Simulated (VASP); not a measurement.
Given:

```
PtSe2
1.0
    1.87986    -3.25601     0.00000
    1.87986     3.25601     0.00000
    0.00000     0.00000     6.06087
Pt Se
1 2
Cartesian
  0.00000   0.00000   0.00000
  1.87986   1.08534   1.30223
  1.87986  -1.08534   4.75864
```

Method: PBE GGA, VASP's PBE PAW potentials (set 64) (plane waves; VASP). Numerical set-up: 480 eV cut-off, 6×6×4 Γ-centred mesh, Gaussian smearing of 0.050 eV, potentials Pt Se.

Without a dispersion term in the relaxation, distances and binding between the weakly bound layers, chains or molecules are unreliable, and so is what depends on them. Unless said otherwise, spin-orbit coupling is left out, though it shifts the bands of the heavy elements here.

Each row applies one change to this cell, which was relaxed at other settings and keeps the small stress of the first row; at a fixed cut-off the stress holds a Pulay part, so it need not integrate to ΔE exactly. Stress is in GPa, positive when the cell is compressed; gaps are those on the k-mesh, and 0.00 means metallic.

```json
[
 {"change": "none", "ΔE (meV/atom)": "0.0", "σxx": "-0.08", "σyy": "-0.08", "σzz": "0.07", "largest shear component, with its sign (GPa)": "0.00", "largest force (eV/Å)": "0.011", "gap (eV)": "0.93"},
 {"change": "atom 1 (Pt) moved by 0.200 Å along x", "ΔE (meV/atom)": "96.3", "σxx": "2.73", "σyy": "1.45", "σzz": "1.57", "largest shear component, with its sign (GPa)": "1.45", "largest force (eV/Å)": "2.924", "gap (eV)": "0.90"},
 {"change": "atom 2 (Se) moved by 0.025 Å along x", "ΔE (meV/atom)": "0.8", "σxx": "-0.06", "σyy": "-0.07", "σzz": "0.09", "largest shear component, with its sign (GPa)": "-0.58", "largest force (eV/Å)": "0.193", "gap (eV)": "0.91"},
 {"change": "isotropic strain of +4.0 % with the ions relaxed", "ΔE (meV/atom)": "___", "σxx": "___", "σyy": "___", "σzz": "___", "largest shear component, with its sign (GPa)": "___", "largest force (eV/Å)": "0.009", "gap (eV)": "___"},
 {"change": "atom 3 (Se) moved by 0.150 Å along z", "ΔE (meV/atom)": "37.5", "σxx": "4.24", "σyy": "4.24", "σzz": "4.65", "largest shear component, with its sign (GPa)": "0.00", "largest force (eV/Å)": "1.564", "gap (eV)": "0.87"},
 {"change": "uniaxial strain of -2.0 % along z with the ions relaxed", "ΔE (meV/atom)": "0.6", "σxx": "0.05", "σyy": "0.05", "σzz": "0.16", "largest shear component, with its sign (GPa)": "0.00", "largest force (eV/Å)": "0.008", "gap (eV)": "0.84"},
 {"change": "biaxial strain of -1.0 % in the xy plane with the ions relaxed", "ΔE (meV/atom)": "___", "σxx": "___", "σyy": "___", "σzz": "___", "largest shear component, with its sign (GPa)": "___", "largest force (eV/Å)": "0.008", "gap (eV)": "___"}
]
```

Task: Some entries are withheld; supply them.

Result: 
- isotropic strain of +4.0 % with the ions relaxed, ΔE (meV/atom): 37.2
- isotropic strain of +4.0 % with the ions relaxed, σxx: -5.33
- isotropic strain of +4.0 % with the ions relaxed, σyy: -5.33
- isotropic strain of +4.0 % with the ions relaxed, σzz: -0.08
- isotropic strain of +4.0 % with the ions relaxed, largest shear component, with its sign (GPa): 0.00
- isotropic strain of +4.0 % with the ions relaxed, gap (eV): 0.80
- biaxial strain of -1.0 % in the xy plane with the ions relaxed, ΔE (meV/atom): 2.4
- biaxial strain of -1.0 % in the xy plane with the ions relaxed, σxx: 1.55
- biaxial strain of -1.0 % in the xy plane with the ions relaxed, σyy: 1.55
- biaxial strain of -1.0 % in the xy plane with the ions relaxed, σzz: 0.21
- biaxial strain of -1.0 % in the xy plane with the ions relaxed, largest shear component, with its sign (GPa): 0.00
- biaxial strain of -1.0 % in the xy plane with the ions relaxed, gap (eV): 1.00

Failed runs are left out, and for metals the shear rows, which the mesh's noise covers.

The compound is PtSe2 in the 1T layered structure. Relaxed without dispersion, its layers stand much too far apart (c of 6.06 Å), and this opens the gaps shown: real bulk PtSe2 is a semimetal.
